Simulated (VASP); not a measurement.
A cell of ZrSe2 (1T layered) near equilibrium:

```yaml
crystal:
  lattice:
    - [1.86954, -3.23814, 0.00000]
    - [1.86954, 3.23814, 0.00000]
    - [0.00000, 0.00000, 6.14648]
  atoms:
    - { symbol: Zr, position: [0.00000, 0.00000, 0.00000] }
    - { symbol: Se, position: [0.33333, 0.66667, 0.25763] }
    - { symbol: Se, position: [0.66667, 0.33333, 0.74237] }
```

Level of theory: PBEsol GGA, VASP's PBE PAW potentials (set 64) (plane waves; VASP).

Without a dispersion term in the relaxation, distances and binding between the weakly bound layers, chains or molecules are unreliable, and so is what depends on them.

```tsv
run	ΔE (meV/atom)	σxx	σyy	σzz	largest shear component, with its sign (GPa)	gap (eV)
as it is	0.0	0.08	0.08	-0.03	0.00	0.11
after one change	1.7	1.39	1.39	1.24	0.00	0.08
```
Stress is in GPa, positive when the cell is compressed; gaps are those on the k-mesh, and 0.00 means metallic.

What was changed between the two runs?
(A) isotropic strain of +3.0 % with the ions held at their fractional positions
(B) isotropic strain of -0.5 % with the ions held at their fractional positions
(C) biaxial strain of +2.0 % in the yz plane with the ions relaxed
(D) uniaxial strain of -2.0 % along z with the ions relaxed

B, isotropic strain of -0.5 % with the ions held at their fractional positions. The layers themselves are squeezed along z, so the stress rises more than it would with relaxed ions.

The compound is ZrSe2 in the 1T layered structure.
